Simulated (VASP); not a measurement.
# Which magnetic order does ZrFe2 take?

Aim: compare collinear orders of ZrFe2. The start is a cell from a database of measured crystal structures.

Calculated with VASP 6.6.1; PBEsol, spin-polarised from a ferromagnetic start; plane waves and PAW (Zr_sv, Fe), in the first sound run; inputs show where later runs differ.

**1. Set-up**

It takes space group Fd-3m (No. 227, cubic). Conventional cell: a = 7.087 Å, b = 7.087 Å, c = 7.087 Å, α = 90.00°, β = 90.00°, γ = 90.00°. Nearest to Zr lie 12 Fe at 2.94 Å and 4 Zr at 3.07 Å. Fe has 6 Fe at 2.51 Å and 6 Zr at 2.94 Å nearest. Farther neighbours are not listed.

Coordinates:

```xyz
6
Lattice="0.0000 3.5435 3.5435 3.5435 0.0000 3.5435 3.5435 3.5435 0.0000" Properties=species:S:1:pos:R:3 pbc="T T T"
Zr    5.3152    5.3152    5.3152
Zr    3.5435    3.5435    3.5435
Fe    2.6576    0.8859    2.6576
Fe    2.6576    2.6576    0.8859
Fe    0.8859    2.6576    2.6576
Fe    0.8859    0.8859    0.8859
```

**2. Relax in the ferromagnetic state**

All later runs share one geometry, relaxed here from a start with parallel moments; where they turned over, the text says so.

The input, INCAR:

```
SYSTEM = ZrFe2
PREC = Accurate
ENCUT = 350
EDIFF = 1E-05
NELM = 120
ISMEAR = 1
SIGMA = 0.1
LREAL = .FALSE.
ALGO = Normal
GGA = PS
NBANDS = 44
ISPIN = 2
MAGMOM = 0 0 3 3 3 3
LASPH = .TRUE.
LMAXMIX = 4
LORBIT = 11
LWAVE = .FALSE.
LCHARG = .FALSE.
KPAR = 2
IBRION = 2
NSW = 30
ISIF = 3
EDIFFG = -0.02
POTIM = 0.4
```

The input, POSCAR:

```
ZrFe2
1.0
    0.0000000000      3.5435000000      3.5435000000
    3.5435000000      0.0000000000      3.5435000000
    3.5435000000      3.5435000000      0.0000000000
Zr Fe
2 4
Direct
    0.7500000000      0.7500000000      0.7500000000
    0.5000000000      0.5000000000      0.5000000000
    0.1250000000      0.6250000000      0.1250000000
    0.1250000000      0.1250000000      0.6250000000
    0.6250000000      0.1250000000      0.1250000000
    0.1250000000      0.1250000000      0.1250000000
```

The input, KPOINTS:

```
Automatic mesh
0
Gamma
4 4 4
0 0 0
```

The projector-augmented-wave data sets are Zr_sv and Fe (PBE family, release 64).

Launch:

```console
mpirun -np 2 vasp_std
```

The log of the run:

```text
[banner, memory and clock lines left out]
running    2 mpi-ranks, on    1 nodes
 distrk:  each k-point on    1 cores,    2 groups
 distr:  one band on    1 cores,    1 groups

 POSCAR found type information on POSCAR ZrFe
 POSCAR found :  2 types and       6 ions
|                                                                             |
|               ----> ADVICE to this user running VASP <----                  |
|                                                                             |
|     You enforced a specific xc type in the INCAR file but a different       |
|     [... a line on the potential file left out ...]
|     I HOPE YOU KNOW WHAT YOU ARE DOING!                                     |
|                                                                             |

 LDA part: xc-table for (Slater+PW92), standard interpolation
 POSCAR, INCAR and KPOINTS ok, starting setup
 FFT: planning ... GRIDC
 FFT: planning ... GRID_SOFT
 FFT: planning ... GRID
 WAVECAR not read
 entering main loop
       N       E                     dE             d eps       ncg     rms          rms(c)
DAV:   1     0.527593363700E+03    0.52759E+03   -0.19016E+04  1408   0.112E+03
DAV:   2    -0.659538590169E+01   -0.53419E+03   -0.50664E+03  1412   0.356E+02
DAV:   3    -0.558610324557E+02   -0.49266E+02   -0.44294E+02  1772   0.120E+02
DAV:   4    -0.629455736025E+02   -0.70845E+01   -0.70326E+01  2460   0.311E+01
DAV:   5    -0.632017498346E+02   -0.25618E+00   -0.25605E+00  2012   0.611E+00    0.360E+01
DAV:   6    -0.796684635752E+02   -0.16467E+02   -0.81310E+01  1868   0.110E+02    0.481E+01
DAV:   7    -0.557316916046E+02    0.23937E+02   -0.77108E+01  1724   0.685E+01    0.103E+01
DAV:   8    -0.556064445869E+02    0.12525E+00   -0.38316E+00  2064   0.970E+00    0.556E+00
DAV:   9    -0.554698904354E+02    0.13655E+00   -0.37992E-01  1936   0.616E+00    0.247E+00
DAV:  10    -0.554881302726E+02   -0.18240E-01   -0.49405E-02  2104   0.174E+00    0.108E+00
DAV:  11    -0.554892852148E+02   -0.11549E-02   -0.16235E-02  2104   0.113E+00    0.398E-01
DAV:  12    -0.554887373960E+02    0.54782E-03   -0.30937E-03  2144   0.433E-01    0.207E-01
DAV:  13    -0.554887476950E+02   -0.10299E-04   -0.25607E-04  1888   0.120E-01    0.108E-01
DAV:  14    -0.554887855402E+02   -0.37845E-04   -0.11756E-04  1952   0.761E-02    0.432E-02
DAV:  15    -0.554887879705E+02   -0.24303E-05   -0.26500E-05  1140   0.510E-02
   1 F= -.55488788E+02 E0= -.55486865E+02  d E =-.554888E+02  mag=     6.0835
 curvature:   0.00 expect dE= 0.000E+00 dE for cont linesearch  0.000E+00
 trial: gam= 0.00000 g(F)=  0.159E-46 g(S)=  0.809E+00 ort = 0.000E+00 (trialstep = 0.100E+01)
 search vector abs. value=  0.809E+00
 bond charge predicted
       N       E                     dE             d eps       ncg     rms          rms(c)
DAV:   1    -0.647644320539E+02   -0.92756E+01   -0.19721E+02  1576   0.118E+02    0.387E+01
DAV:   2    -0.739826755232E+02   -0.92182E+01   -0.72823E+01  1768   0.104E+02    0.426E+01
DAV:   3    -0.562592183092E+02    0.17723E+02   -0.58225E+01  1924   0.667E+01    0.103E+01
DAV:   4    -0.555039203225E+02    0.75530E+00   -0.44118E+00  2268   0.143E+01    0.520E+00
DAV:   5    -0.555574604254E+02   -0.53540E-01   -0.17695E-01  2240   0.242E+00    0.369E+00
DAV:   6    -0.555968424817E+02   -0.39382E-01   -0.59935E-02  2444   0.159E+00    0.162E+00
DAV:   7    -0.556206932534E+02   -0.23851E-01   -0.47603E-02  2580   0.130E+00    0.508E-01
DAV:   8    -0.556229351502E+02   -0.22419E-02   -0.47466E-03  2372   0.402E-01    0.233E-01
DAV:   9    -0.556235466029E+02   -0.61145E-03   -0.10462E-03  2380   0.174E-01    0.112E-01
DAV:  10    -0.556235655184E+02   -0.18915E-04   -0.62873E-05  1760   0.517E-02    0.475E-02
DAV:  11    -0.556235626973E+02    0.28210E-05   -0.14091E-05   952   0.390E-02
   2 F= -.55623563E+02 E0= -.55622770E+02  d E =-.134775E+00  mag=     4.9349
[...]
3 F= -.55742681E+02 E0= -.55743722E+02  d E =-.253893E+00  mag=     5.3552
 curvature:  -0.29 expect dE=-0.919E-04 dE for cont linesearch -0.919E-04
 ZBRENT: interpolating
 opt :   0.6171  next Energy=   -55.742765 (dE=-0.254E+00)
 bond charge predicted
       N       E                     dE             d eps       ncg     rms          rms(c)
DAV:   1    -0.557441148684E+02   -0.14391E-02   -0.28530E-02  1588   0.150E+00    0.418E-01
DAV:   2    -0.557480923108E+02   -0.39774E-02   -0.15242E-02  1872   0.149E+00    0.743E-01
DAV:   3    -0.557428491517E+02    0.52432E-02   -0.61098E-03  1816   0.104E+00    0.993E-02
DAV:   4    -0.557427851022E+02    0.64050E-04   -0.85470E-04  2036   0.155E-01    0.681E-02
DAV:   5    -0.557427882254E+02   -0.31233E-05   -0.31181E-05  1460   0.304E-02
   4 F= -.55742788E+02 E0= -.55743861E+02  d E =-.254000E+00  mag=     5.3502
 curvature:  -0.26 expect dE=-0.153E-04 dE for cont linesearch -0.153E-04
 trial: gam=-0.00848 g(F)=  0.860E-47 g(S)=  0.591E-04 ort = 0.691E-02 (trialstep = 0.923E+00)
 search vector abs. value=  0.442E-08
 reached required accuracy - stopping structural energy minimisation
```

It took 54 s on 2 MPI ranks of AMD EPYC 9R45, shared host; peak memory 0.37 GiB.

The logs omit lines about the potential files and the build; timing stands in the text.

From OUTCAR (step 2):

```text
ion  position               nearest neighbor table
   1  0.750  0.750  0.750-   3 2.94   4 2.94   5 2.94   6 2.94   6 2.94   6 2.94   4 2.94   5 2.94
                             5 2.94   3 2.94   4 2.94   3 2.94   2 3.07   2 3.07   2 3.07   2 3.07
   2  0.500  0.500  0.500-   6 2.94   6 2.94   6 2.94   3 2.94   4 2.94   5 2.94   3 2.94   5 2.94
                             3 2.94   4 2.94   5 2.94   4 2.94   1 3.07   1 3.07   1 3.07   1 3.07
   3  0.125  0.625  0.125-   6 2.51   4 2.51   4 2.51   5 2.51   6 2.51   5 2.51   1 2.94   2 2.94
                             2 2.94   1 2.94   2 2.94   1 2.94
   4  0.125  0.125  0.625-   6 2.51   3 2.51   5 2.51   6 2.51   3 2.51   5 2.51   1 2.94   2 2.94
                             2 2.94   1 2.94   2 2.94   1 2.94
   5  0.625  0.125  0.125-   6 2.51   4 2.51   3 2.51   3 2.51   4 2.51   6 2.51   1 2.94   2 2.94
                             1 2.94   2 2.94   1 2.94   2 2.94
   6  0.125  0.125  0.125-   3 2.51   4 2.51   5 2.51   4 2.51   3 2.51   5 2.51   2 2.94   1 2.94
                             2 2.94   1 2.94   2 2.94   1 2.94

  LATTYP: Found a face centered cubic cell.
 ALAT       =     7.0870000000

 Subroutine GETGRP returns: Found 48 space group operations
 (whereof 24 operations were pure point group operations)

The static configuration has the point symmetry T_d .
 The point group associated with its full space group is O_h .

 Found      8 irreducible k-points:

   k-points           NKPTS =      8   k-points in BZ     NKDIM =      8   number of bands    NBANDS=     44

   dimension x,y,z NGX =    32 NGY =   32 NGZ =   32
   dimension x,y,z NGXF=    64 NGYF=   64 NGZF=   64

   ENCUT  =  350.0 eV  25.72 Ry    5.07 a.u.   7.64  7.64  7.64*2*pi/ulx,y,z

   NELECT =      56.0000    total number of electrons

 k-points in reciprocal lattice and weights: Automatic mesh
   0.00000000  0.00000000  0.00000000       0.016
   0.25000000  0.00000000  0.00000000       0.125
   0.50000000  0.00000000  0.00000000       0.062
   0.25000000  0.25000000  0.00000000       0.094
   0.50000000  0.25000000  0.00000000       0.375
  -0.25000000  0.25000000  0.00000000       0.188
   0.50000000  0.50000000  0.00000000       0.047
  -0.25000000  0.50000000  0.25000000       0.094

 average (electrostatic) potential at core
       1 -74.5901       2 -74.5901       3 -40.6191       4 -40.6191       5 -40.6191
       6 -40.6191

 E-fermi :   8.3708

 spin component 1
 k-point     1 :       0.0000    0.0000    0.0000
  band No.  band energies     occupation
    ...
     27       7.3038      1.00000
     28       7.3039      1.00000
     29       8.0325      1.00001
     30       8.0325      1.00001
     31       8.0325      1.00001
     32       8.8175     -0.00000
     33       8.8175     -0.00000
     34       8.8175     -0.00000
     35       9.6308     -0.00000
     36       9.8709     -0.00000
    ...

 k-point     2 :       0.2500    0.0000    0.0000
  band No.  band energies     occupation
    ...
     25       7.2732      1.00000
     26       7.2890      1.00000
     27       7.2890      1.00000
     28       7.5533      1.00000
     29       7.5533      1.00000
     30       8.3910      0.33299
     31       8.4625     -0.01414
     32       8.4625     -0.01414
     33       8.8174     -0.00000
     34       9.0885     -0.00000
    ...

 k-point     3 :       0.5000    0.0000    0.0000
  band No.  band energies     occupation
    ...
     25       7.2428      1.00000
     26       7.2960      1.00000
     27       7.2960      1.00000
     28       7.5358      1.00000
     29       7.5358      1.00000
     30       8.7191     -0.00000
     31       8.7191     -0.00000
     32       8.8171     -0.00000
     33       9.3865     -0.00000
     34       9.6429     -0.00000
    ...

 k-point     4 :       0.2500    0.2500    0.0000
  band No.  band energies     occupation
    ...
     28       7.7479      1.00000
     29       7.7600      1.00000
     30       7.8192      1.00000
     31       7.8192      1.00000
     32       8.3603      0.58873
     33       9.1638     -0.00000
     34       9.2464     -0.00000
     35       9.2464     -0.00000
     36      10.0777     -0.00000
     37      10.0777     -0.00000
    ...

 k-point     5 :       0.5000    0.2500    0.0000
  band No.  band energies     occupation
    ...
     27       7.1939      1.00000
     28       7.4493      1.00000
     29       7.4858      1.00000
     30       8.0455      1.00002
     31       8.2336      1.03274
     32       8.8645     -0.00000
     33       9.1921     -0.00000
     34       9.5825     -0.00000
     35       9.8353     -0.00000
     36      10.0885     -0.00000
    ...

 k-point     6 :      -0.2500    0.2500    0.0000
  band No.  band energies     occupation
    ...
     27       7.0923      1.00000
     28       7.5531      1.00000
     29       7.6338      1.00000
     30       7.9773      1.00000
     31       8.1529      1.00429
     32       9.0886     -0.00000
     33       9.3265     -0.00000
     34       9.5317     -0.00000
     35       9.5793     -0.00000
     36       9.5936     -0.00000
    ...

  Total       -0.0553559     -0.0553559     -0.0553559     -0.0000000     -0.0000000     -0.0000000
  in kB       -1.0776125     -1.0776125     -1.0776125     -0.0000000     -0.0000000     -0.0000000
  external PRESSURE =      -1.0776125 kB  Pullay stress =       0.0000000 kB

  energy-cutoff  :      350.00
  volume of cell :       82.30
      direct lattice vectors                 reciprocal lattice vectors
    -0.000000000  3.452449145  3.452449145    -0.144824726  0.144824726  0.144824726
     3.452449145 -0.000000000  3.452449145     0.144824726 -0.144824726  0.144824726
     3.452449145  3.452449145 -0.000000000     0.144824726  0.144824726 -0.144824726

 POSITION                                       TOTAL-FORCE (eV/Angst)
 -----------------------------------------------------------------------------------
      5.17867      5.17867      5.17867        -0.000000     -0.000000      0.000000
      3.45245      3.45245      3.45245         0.000000     -0.000000     -0.000000
      2.58934      0.86311      2.58934        -0.000000      0.000000     -0.000000
      2.58934      2.58934      0.86311        -0.000000      0.000000     -0.000000
      0.86311      2.58934      2.58934        -0.000000      0.000000     -0.000000
      0.86311      0.86311      0.86311        -0.000000      0.000000     -0.000000
 -----------------------------------------------------------------------------------
    total drift:                                0.000000     -0.000000      0.000000

  FREE ENERGIE OF THE ION-ELECTRON SYSTEM (eV)
  ---------------------------------------------------
  free  energy   TOTEN  =       -55.7427882254 eV

  energy  without entropy=      -55.7460062422  energy(sigma->0) =      -55.74386090

 reached required accuracy - stopping structural energy minimisation

 total charge
# of ion       s       p       d       tot
------------------------------------------
    1        2.235   6.004   1.668   9.906
    2        2.235   6.004   1.668   9.906
    3        0.541   0.574   6.260   7.376
    4        0.541   0.574   6.260   7.376
    5        0.541   0.574   6.260   7.376
    6        0.541   0.574   6.260   7.376
--------------------------------------------------
tot          6.634  14.305  28.377  49.315

 magnetization (x)
# of ion       s       p       d       tot
------------------------------------------
    1       -0.015  -0.032  -0.325  -0.372
    2       -0.015  -0.032  -0.325  -0.372
    3       -0.002  -0.037   1.657   1.618
    4       -0.002  -0.037   1.657   1.618
    5       -0.002  -0.037   1.657   1.618
    6       -0.002  -0.037   1.657   1.618
--------------------------------------------------
tot         -0.038  -0.212   5.977   5.727

[... 6 further parts left out ...]
```

CONTCAR:

```
ZrFe2
   1.00000000000000
    -0.0000000000000000    3.4524491449289236    3.4524491449289236
     3.4524491449289236   -0.0000000000000000    3.4524491449289236
     3.4524491449289236    3.4524491449289236   -0.0000000000000000
  Zr              Fe
     2     4
Direct
     0.7500000000000000    0.7500000000000000    0.7500000000000000
     0.5000000000000000    0.5000000000000000    0.5000000000000000
     0.1250000000000000    0.6250000000000000    0.1250000000000000
     0.1250000000000000    0.1250000000000000    0.6250000000000000
     0.6250000000000000    0.1250000000000000    0.1250000000000000
     0.1250000000000000    0.1250000000000000    0.1250000000000000
```

The magnetic state follows from one typed start and may not be the lowest. The k-mesh is coarse for a metal. The PAW data sets were made with PBE, which is usual practice but a small mismatch for other functionals. The run keeps the 48 symmetry operations of its start, so it cannot find a distortion of lower symmetry.

Relaxation path:

```
step  energy less that of the first step (eV)  largest force (eV/Å)  pressure (GPa)  volume (Å³)
   1                                   0.0000                0.0000          -11.65        88.99
   2                                  -0.1348                0.0000            9.81        78.33
   3                                  -0.2539                0.0000           -0.25        82.43
   4                                  -0.2540                0.0000           -0.11        82.30
```

```
conventional cell, symmetrised  before  after  change
                         a (Å)   7.087  6.905  -2.6 %
                         b (Å)   7.087  6.905  -2.6 %
                         c (Å)   7.087  6.905  -2.6 %
              volume (Å³/atom)   14.83  13.72  -7.5 %
```

Final coordinates:

```cif
data_structure
_symmetry_space_group_name_H-M 'P 1'
_symmetry_Int_Tables_number 1
_cell_length_a 4.8825
_cell_length_b 4.8825
_cell_length_c 4.8825
_cell_angle_alpha 60.000
_cell_angle_beta 60.000
_cell_angle_gamma 60.000
_cell_volume 82.30
loop_
_atom_site_label
_atom_site_type_symbol
_atom_site_fract_x
_atom_site_fract_y
_atom_site_fract_z
_atom_site_occupancy
Zr1 Zr 0.75000 0.75000 0.75000 1
Zr2 Zr 0.50000 0.50000 0.50000 1
Fe3 Fe 0.12500 0.62500 0.12500 1
Fe4 Fe 0.12500 0.12500 0.62500 1
Fe5 Fe 0.62500 0.12500 0.12500 1
Fe6 Fe 0.12500 0.12500 0.12500 1
```

Numbers from this step:

| Quantity | Value |
| --- | --- |
| electronic cycles | 41 |
| electrons | 56 |
| free energy (TOTEN) | -55.7428 eV |
| energy at zero smearing | -55.7439 eV |
| Fermi energy | 8.371 eV |
| moment of the cell, from the last line of the log | 5.350 μB |
| labelled metallic, from the levels on this mesh | yes |

Spin moment in the PAW sphere by atom:

```
atom  spin moment in the PAW sphere (μB)
 Zr1                               -0.37
 Zr2                               -0.37
 Fe3                                1.62
 Fe4                                1.62
 Fe5                                1.62
 Fe6                                1.62
```

The run ended after 4 ionic steps, 0.254 eV below its first step, once forces and stress met EDIFFG = -0.02.

(Continued in part 2 of 3.)

[Lines on the potential files, build, host, timing and source positions are cut from VASP's logs without a mark.]

[Logs are printed without paths, hosts, clocks, repeated set-up lines and the standing remarks that a program may print on its own settings, such as how far it seeks lower states.]

[Hosts, paths, dates, database ids (printed as entryN), source tags and the programs' standing remarks are cut or masked in the printed files.]

[In band tables of VASP the shares of atoms and orbitals are scaled to a sum of 1 inside the atoms' spheres.]

[Runs that stopped without an error message from VASP are left out.]
